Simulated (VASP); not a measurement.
# NaCaSc (P1) in VASP: single point with HSE06

Aim: the single point of NaCaSc with HSE06.

Everything below comes from runs of VASP 6.6.1. Logs are shortened: lines on timing, memory, paths and dates and some standing lists are left out, and cuts for length are marked.

### 1 The crystal as given

The typed cell holds 6 atoms: a = 4.288 Å, b = 4.224 Å, c = 8.661 Å, α = 75.86°, β = 77.40°, γ = 90.65°.

The cell was built by a generator and needn't be a form met in nature.

### 2 Single point, HSE06

POSCAR reads:

```
NaCaSc
1.0
   -0.0241800000      4.2875440000      0.0615710000
    4.2235920000     -0.0241800000     -0.0073600000
    2.1132270000      2.0185740000     -8.1535900000
Sc Ca Na
2 2 2
Direct
    0.4870680000      0.0045060000      0.0026390000
    0.9908110000      0.4482850000      0.0118870000
    0.3063680000      0.3471620000      0.3606270000
    0.6685960000      0.6347100000      0.6551600000
    0.1208020000      0.1572700000      0.7407500000
    0.8938010000      0.8765410000      0.2603520000
```

INCAR.step1 reads:

```
ALGO = Normal
EDIFF = 1E-5
ENCUT = 520
GGA = PE
ISIF = 2
ISMEAR = -1
LASPH = T
LREAL = F
LWAVE = T
NBANDS = 37
NELM = 100
PREC = Accurate
SIGMA = 0.0602
```

INCAR.step2 reads:

```
ALGO = Normal
EDIFF = 1E-6
ENCUT = 520
GGA = PE
HFSCREEN = 0.2079
ISIF = 2
ISMEAR = -1
ISTART = 1
LASPH = T
LCHARG = T
LELF = T
LHFCALC = T
LREAL = F
LVHAR = T
LWAVE = F
NBANDS = 37
NELM = 100
PREC = Accurate
PRECFOCK = Fast
SIGMA = 0.0602
```

KPOINTS reads:

```
k-points
0
Gamma
  3 3 1
```

Potentials or basis: VASP PAW PBE potentials, release 64 (Sc_sv, Ca_sv, Na_pv).

Launch:

```console
$ cat potpaw_PBE.64/Sc_sv/POTCAR potpaw_PBE.64/Ca_sv/POTCAR potpaw_PBE.64/Na_pv/POTCAR > POTCAR
$ cp INCAR.step1 INCAR
$ mpirun -np 1 vasp_std > vasp.out
$ cp INCAR.step2 INCAR
$ mpirun -np 1 vasp_std > vasp.out
```

OUTCAR:

```text
EDIFF = 1E-6
   ENCUT = 520
   GGA = PE
   HFSCREEN = 0.2079
   ISIF = 2
   ISMEAR = -1
   ISTART = 1
   LASPH = T
   LHFCALC = T
   LREAL = F
   NELM = 100
   PREC = Accurate
   PRECFOCK = Fast

 ion  position               nearest neighbor table
   1  0.487  0.005  0.003-   2 2.85   2 2.87   6 2.94   5 2.98   6 3.07   5 3.08   2 3.13   2 3.21

   2  0.991  0.448  0.012-   6 2.77   1 2.85   5 2.86   1 2.87   6 3.10   1 3.13   1 3.21
   3  0.306  0.347  0.361-   6 2.95
   4  0.669  0.635  0.655-   5 2.89   5 2.92
   5  0.121  0.157  0.741-   2 2.86   4 2.89   4 2.92   1 2.98   1 3.08
   6  0.894  0.877  0.260-   2 2.77   1 2.94   3 2.95   1 3.07   2 3.10

  LATTYP: Found a triclinic cell.
 ALAT       =    10.5181952974
 B/A-ratio  =     0.4015582053
 C/A-ratio  =     0.4076796565
 COS(alpha) =     0.0113880423
 COS(beta)  =     0.1887720153
 COS(gamma) =     0.6019563130

  Lattice vectors:

 A1 = (  -6.3339570000,   2.0669340000,  -8.1388700000)
 A2 = (  -4.2235920000,   0.0241800000,   0.0073600000)
 A3 = (  -0.0241800000,   4.2875440000,   0.0615710000)

Analysis of symmetry for initial positions (statically):
=====================================================================
 Subroutine PRICEL returns:
 Original cell was already a primitive cell.

 Routine SETGRP: Setting up the symmetry group for a
 triclinic supercell.

 Subroutine GETGRP returns: Found  1 space group operations
 (whereof  1 operations were pure point group operations)
 out of a pool of  2 trial point group operations.

The static configuration has the point symmetry C_1 .

Analysis of symmetry for dynamics (positions and initial velocities):
=====================================================================
 Subroutine PRICEL returns:
 Original cell was already a primitive cell.

 Routine SETGRP: Setting up the symmetry group for a
 triclinic supercell.

 Subroutine GETGRP returns: Found  1 space group operations
 (whereof  1 operations were pure point group operations)
 out of a pool of  2 trial point group operations.

The dynamic configuration has the point symmetry C_1 .

 Subroutine INISYM returns: Found  1 space group operations
 (whereof  1 operations are pure point group operations),
 and found     1 'primitive' translations

----------------------------------------------------------------------------------------

                                     Primitive cell

  volume of cell :     148.1083

  direct lattice vectors                    reciprocal lattice vectors
    -0.024180000  4.287544000  0.061571000     0.001431456  0.232410239  0.057908511
     4.223592000 -0.024180000 -0.007360000     0.236875063  0.000452644  0.061504745
     2.113227000  2.018574000 -8.153590000    -0.000203010  0.001754614 -0.122263591

  length of vectors
     4.288054246  4.223667627  8.661489435     0.239520279  0.244730125  0.122276349

  position of ions in fractional coordinates (direct lattice)
     0.487068000  0.004506000  0.002639000
     0.990811000  0.448285000  0.011887000
     0.306368000  0.347162000  0.360627000
     0.668596000  0.634710000  0.655160000
     0.120802000  0.157270000  0.740750000
     0.893801000  0.876541000  0.260352000

  ion indices of the primitive-cell ions
   primitive index   ion index
                 1           1
                 2           2
                 3           3
                 4           4
                 5           5
                 6           6

----------------------------------------------------------------------------------------

 KPOINTS: k-points

Automatic generation of k-mesh.
 Grid dimensions read from file:
 generate k-points for:    3    3    1

 Generating k-lattice:

  Cartesian coordinates                     Fractional coordinates (reciprocal lattice)
     0.000477152  0.077470080  0.019302837     0.333333333 -0.000000000  0.000000000
     0.078958354  0.000150881  0.020501582     0.000000000  0.333333333 -0.000000000
    -0.000203010  0.001754614 -0.122263591     0.000000000  0.000000000  1.000000000

  Length of vectors
     0.079840093  0.081576708  0.122276349

  Shift w.r.t. Gamma in fractional coordinates (k-lattice)
     0.000000000  0.000000000  0.000000000

 Subroutine IBZKPT returns following result:
 ===========================================

 Found      5 irreducible k-points:

 Following reciprocal coordinates:
            Coordinates               Weight
  0.000000  0.000000  0.000000      1.000000
  0.333333  0.000000  0.000000      2.000000
  0.000000  0.333333  0.000000      2.000000
  0.333333  0.333333  0.000000      2.000000
 -0.333333  0.333333  0.000000      2.000000
   k-points           NKPTS =      5   k-points in BZ     NKDIM =      9   number of bands    NBANDS=     37
   number of dos      NEDOS =    301   number of ions     NIONS =      6
   total plane-waves  NPLWV =  65536
   dimension x,y,z NGX =    32 NGY =   32 NGZ =   64
   dimension x,y,z NGXF=    64 NGYF=   64 NGZF=  128
   ions per type =               2   2   2
   NGX,Y,Z   is equivalent  to a cutoff of  12.41, 12.60, 12.28 a.u.
   NGXF,Y,Z  is equivalent  to a cutoff of  24.81, 25.19, 24.57 a.u.
 SYSTEM =  unknown system
   PREC   = accura    normal or accurate (medium, high low for compatibility)
   ISTART =      1    job   : 0-new  1-cont  2-samecut
   ICHARG =      0    charge: 1-file 2-atom 10-const
   ISPIN  =      1    spin polarized calculation?
   LNONCOLLINEAR =      F non collinear calculations
   LSORBIT =      F    spin-orbit coupling
   LASPH  =      T    aspherical Exc in radial PAW
   ENCUT  =  520.0 eV  38.22 Ry    6.18 a.u.   7.97  7.85 16.10*2*pi/ulx,y,z
   NELM   =    100;   NELMIN=  2; NELMDL=  0     # of ELM steps
   EDIFF  = 0.1E-05   stopping-criterion for ELM
   LREAL  =      F    real-space projection
   EDIFFG = 0.1E-04   stopping-criterion for IOM
   NSW    =      0    number of steps for IOM
   IBRION =     -1    ionic relax: 0-MD 1-quasi-New 2-CG
   NFREE  =      0    steps in history (QN), initial steepest desc. (CG)
   ISIF   =      2    stress and relaxation
   ISYM   =      3    0-nonsym 1-usesym 2-fastsym
   POTIM  = 0.5000    time-step for ionic-motion
   TEBEG  =    0.0;   TEEND  =   0.0 temperature during run
   PSTRESS=    0.0 pullay stress
   NELECT =      56.0000    total number of electrons
   NUPDOWN=      -1.0000    fix difference up-down
   EMIN   =  10.00;   EMAX   =-10.00  energy-range for DOS
   EFERMI =   0.00;   METHOD = LEGACY
   ISMEAR =    -1;   SIGMA  =   0.06  broadening in eV -4-tet -1-fermi 0-gaus
   EFERMI_NEDOS =   21; number of points for ismear=-14 and -15
   IALGO  =     38    algorithm
   IMIX   =      1    mixing-type and parameters
     AMIX     =   0.40;   BMIX     =  1.00
     AMIX_MAG =   1.60;   BMIX_MAG =  1.00
  volume/ion in A,a.u.               =      24.68       166.58
  Fermi-wavevector in a.u.,A,eV,Ry     =   1.183798  2.237054 19.066911  1.401378
  Thomas-Fermi vector in A             =   2.320025
   LORBIT       =      0    0 simple, 1 ext, 2 COOP (PROOUT), +10 PAW based schemes
   GGA     = PE    functional components
   LHFCALC =     T    Hartree Fock is set to
   PRECFOCK=fast      Normal, Fast or Accurate (Low or Medium for compatibility)
   ENCUT4O =  -1.0   cutoff for four orbital integrals eV
   NKREDX  =     1    reduce k-point grid by
   NKREDY  =     1    reduce k-point grid by
   NKREDZ  =     1    reduce k-point grid by
   AEXX    =    0.2500 exact exchange contribution
   HFSCREEN=    0.2079 screening length (either q_TF or 0.3 A-1)
   HFSCREENC=   0.2079 screening length for correlation (either q_TF or 0.3 A-1)
   ENCUTFOCK=  -1.0 apply spherical cutoff to Coloumb kernel
   IVDW    =     0    specifies the selected vdW correction
   LEPSILON=     F    determine dielectric tensor
   LRPA    =     F    only Hartree local field effects (RPA)
 non-spin polarized calculation
  energy-cutoff  :      520.00
  volume of cell :      148.11
 maximum number of plane-waves:      3997
  NGX = 18; NGY = 18; NGZ = 36

 number of electron      56.0000006 magnetization

 Free energy of the ion-electron system (eV)
  ---------------------------------------------------
  ext. energy  EPLUGINS =         0.00000000
  ---------------------------------------------------
  free energy    TOTEN  =       -17.57719392 eV

  energy without entropy =      -17.55594573  energy(sigma->0) =      -17.56656982

 E-fermi :   3.6268     XC(G=0):  -7.5610

 val. band max:        3.4585336951   @ k =  -0.3333   0.3333   0.0000
 cond. band min:       3.7787948005   @ k =   0.0000   0.0000   0.0000
 fundamental gap:      0.3202611054
 Fermi energy:         3.6268268634

 k-point     1 :       0.0000    0.0000    0.0000
  band No.  band energies     occupation
      1     -50.8293      2.00000
      2     -50.6965      2.00000
      3     -41.6466      2.00000
      4     -41.6202      2.00000
      5     -28.0636      2.00000
      6     -28.0235      2.00000
[... 29 lines left out ...]
     36       6.5240      0.00000
     37       6.6177      0.00000

 k-point     2 :       0.3333    0.0000    0.0000
  band No.  band energies     occupation
      1     -50.8019      2.00000
      2     -50.7226      2.00000
      3     -41.6441      2.00000
      4     -41.6204      2.00000
      5     -28.0081      2.00000
      6     -27.9737      2.00000
[... 29 lines left out ...]
     36       6.1194      0.00000
     37       6.3558      0.00000

 k-point     3 :       0.0000    0.3333    0.0000
  band No.  band energies     occupation
      1     -50.8104      2.00000
      2     -50.7138      2.00000
      3     -41.6441      2.00000
      4     -41.6198      2.00000
      5     -27.9914      2.00000
      6     -27.9640      2.00000
[... 29 lines left out ...]
     36       6.0464      0.00000
     37       6.3107      0.00000

 k-point     4 :       0.3333    0.3333    0.0000
  band No.  band energies     occupation
      1     -50.7927      2.00000
      2     -50.7300      2.00000
      3     -41.6424      2.00000
      4     -41.6193      2.00000
      5     -28.1091      2.00000
      6     -28.0244      2.00000
[... 29 lines left out ...]
     36       5.6618      0.00000
     37       6.2842      0.00000

 k-point     5 :      -0.3333    0.3333    0.0000
  band No.  band energies     occupation
      1     -50.7945      2.00000
      2     -50.7281      2.00000
      3     -41.6424      2.00000
      4     -41.6192      2.00000
      5     -28.1192      2.00000
      6     -28.0254      2.00000
[... 29 lines left out ...]
     36       5.2921      0.00000
     37       6.2750      0.00000

------------------------ aborting loop because EDIFF is reached ----------------------------------------

  FORCE on cell =-STRESS in cart. coord.  units (eV):
  Direction    XX          YY          ZZ          XY          YZ          ZX
  --------------------------------------------------------------------------------------
  -------------------------------------------------------------------------------------
  Total       11.1432587     11.9337930     12.4589056      1.7480246      0.1317373      1.4673021
  in kB      120.5433937    129.0950836    134.7755450     18.9094431      1.4250828     15.8726971
  external PRESSURE =     128.1380074 kB  Pullay stress =       0.0000000 kB

 VOLUME and BASIS-vectors are now :
 -----------------------------------------------------------------------------
  energy-cutoff  :      520.00
  volume of cell :      148.11
      direct lattice vectors                 reciprocal lattice vectors
    -0.024180000  4.287544000  0.061571000     0.001431456  0.232410239  0.057908511
     4.223592000 -0.024180000 -0.007360000     0.236875063  0.000452644  0.061504745
     2.113227000  2.018574000 -8.153590000    -0.000203010  0.001754614 -0.122263591

 POSITION                                       TOTAL-FORCE (eV/Angst)
 -----------------------------------------------------------------------------------
      0.01283      2.09354      0.00844        -1.115393      0.397778     -0.060580
      1.89454      4.26130     -0.03922         1.812397     -0.199809      0.366536
      2.22095      2.03312     -2.92410        -0.498344      0.452096      0.026929
      4.04909      4.17378     -5.30541         1.080223     -0.090204      0.204357
      2.22670      2.00940     -6.03349        -1.039543     -0.028397      0.530591
      4.23072      4.33656     -2.07422        -0.239340     -0.531464     -1.067833
 -----------------------------------------------------------------------------------
    total drift:                               -0.000123      0.000585      0.000100

  FREE ENERGIE OF THE ION-ELECTRON SYSTEM (eV)
  ---------------------------------------------------
  free  energy   TOTEN  =       -17.5771939161 eV

  energy  without entropy=      -17.5559457287  energy(sigma->0) =      -17.56656982
```

Wall time 17 min (1 thread of Intel Xeon Platinum 8175M at 2.50GHz (Skylake/Cascade Lake), shared host); peak memory 0.38 GiB.

What came out:

| Item | Value |
| --- | --- |
| Free energy | -17.5772 eV |
| Pressure | 12.8 GPa |
| Largest force | 1.860 eV/Å |
| Band gap on the k mesh | none (metal or under the smearing width) |

Forces in eV/Å, atoms in the order of the input:
```
Sc  -1.115  0.398 -0.061
Sc   1.812 -0.200  0.367
Ca  -0.498  0.452  0.027
Ca   1.080 -0.090  0.204
Na  -1.040 -0.028  0.531
Na  -0.239 -0.531 -1.068
```

Levels at points of the mesh, in eV from the Fermi level:
```csv
k point,band 24,band 25,band 26,band 27,band 28,band 29,band 30,band 31,band 32,band 33
"(0.00, 0.00, 0.00)",-3.40,-2.94,-2.06,0.15,0.23,0.41,0.65,0.68,0.94,1.44
```

Caveat: the k mesh is coarse (spacing up to 0.77 Å⁻¹), so the values aren't converged, least of all with exact exchange; the PAW data sets were made with another functional, which shifts forces and pressure a little.
